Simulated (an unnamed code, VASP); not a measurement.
Sr2CaCoO6 in VASP and in the unnamed code

Contents of INCAR:

```
SYSTEM = Sr2CaCoO6
ALGO = Normal ; EDIFF = 1E-6
ENCUT = 520 ; GGA = PS
ISIF = 2 ; ISMEAR = 0
LASPH = .TRUE. ; LCHARG = .FALSE.
LREAL = .FALSE. ; LWAVE = .FALSE.
NBANDS = 48 ; NELM = 80
PREC = Accurate ; SIGMA = 0.0503
```

Contents of KPOINTS:

```
k-points
0
G
  4 4 4
  0 0 0
```

POSCAR

```
Sr2CaCoO6
1.0
    0.0000000000      3.9921990000      3.9921990000
    3.9921990000      0.0000000000      3.9921990000
    3.9921990000      3.9921990000      0.0000000000
Ca Sr O Co
1 2 6 1
Direct
    0.0000000000      0.0000000000      0.0000000000
    0.2500000000      0.2500000000      0.2500000000
    0.7500000000      0.7500000000      0.7500000000
    0.7500000000      0.2500000000      0.2500000000
    0.2500000000      0.7500000000      0.2500000000
    0.2500000000      0.7500000000      0.7500000000
    0.7500000000      0.2500000000      0.7500000000
    0.2500000000      0.2500000000      0.7500000000
    0.7500000000      0.7500000000      0.2500000000
    0.5000000000      0.5000000000      0.5000000000
```

Input for the unnamed code:

```yaml
crystal:
  lattice:
    - [0.0, 3.992199, 3.992199]
    - [3.992199, 0.0, 3.992199]
    - [3.992199, 3.992199, 0.0]
  atoms:
    - { symbol: Ca, position: [0.0, 0.0, 0.0] }
    - { symbol: Sr, position: [0.25, 0.25, 0.25] }
    - { symbol: Sr, position: [0.75, 0.75, 0.75] }
    - { symbol: O, position: [0.75, 0.25, 0.25] }
    - { symbol: O, position: [0.25, 0.75, 0.25] }
    - { symbol: O, position: [0.25, 0.75, 0.75] }
    - { symbol: O, position: [0.75, 0.25, 0.75] }
    - { symbol: O, position: [0.25, 0.25, 0.75] }
    - { symbol: O, position: [0.75, 0.75, 0.25] }
    - { symbol: Co, position: [0.5, 0.5, 0.5] }
  symmetry: { tolerance: 0.0003 }
kpoints:
  mp_grid: { grid: [4, 4, 4], shift: [0, 0, 0] }
magnetization:
  spin_polarized: false
scf:
  occupations: { method: gaussian, width: 0.0503 }
hamiltonian:
  pseudopotentials: { kind: paw }
  xc: pbesol
basis:
  ecutwfc: 500
output:
  forces: true
  stress: true
  eigenvalues: true
  write_density: true
  write_potential: true
  elf: true
  volumetric_format: npy
```

The cell was built by a generator and needn't be a form met in nature.

Alike in both runs: task single point; functional PBEsol; k mesh 4 × 4 × 4; occupations gaussian, width 0.0503 eV; no spin polarisation.

|  | VASP | unnamed code |
| --- | --- | --- |
| version | VASP 6.6.1 | unnamed code |
| potentials or method | VASP PAW PBE potentials, release 64 (Ca_sv, Sr_sv, O, Co) | PAW plane waves |
| plane-wave cutoff (eV) | 520 | 500 |
| valence electrons in the cell | 75 | 83 |

VASP gave:

| Quantity | Value |
| --- | --- |
| gap on the k mesh at the Fermi level (eV) | none |
| pressure (GPa) | 0.2 |
| rms of the force components (eV/Å) | 2.166 |

Question: Which values does the unnamed code return?

Answer: gap on the k mesh at the Fermi level (eV): none; pressure (GPa): -0.6; rms of the force components (eV/Å): 2.147.

A gap of «none» marks a metal or a gap that the smearing closes. With one functional, cell and mesh, what is left measures potentials, basis and numerics. The two sets of potentials don't hold the same shells in valence.

Caveats: the PAW data sets were made with another functional, which shifts forces and pressure a little (VASP); an odd number of electrons without spin polarisation forces a metal; a magnetic or distorted state may lie lower; the run has no spin polarisation; semilocal functionals often make such compounds metallic where correlation or magnetic order opens a gap, which also shifts bond lengths. Spin polarisation is off, so any magnetic state and its effect on volume and gap are missing. With open d or f shells a metallic result of PBEsol can be an artefact of self-interaction; +U or a hybrid may open a gap.

Run times:

|  | VASP | unnamed code |
| --- | --- | --- |
| wall time | not given | 4.3 s |
| run on | 1 core | 1 thread |
| processor | Intel Xeon Platinum 8559C (Emerald Rapids) | Intel Xeon 6975P-C (Granite Rapids) |
| launch command | `mpirun -np 1 vasp_std > vasp.out` | `dft run input.yaml --threads 1 --pin off --max-ram 2560MiB --backend cpu --events-out ev --progress --plain --runs-dir out` |

Each time is that of a single run on a host shared with other jobs, which can slow it. A run may also have computed things that aren't shown. The unnamed code was a development build.
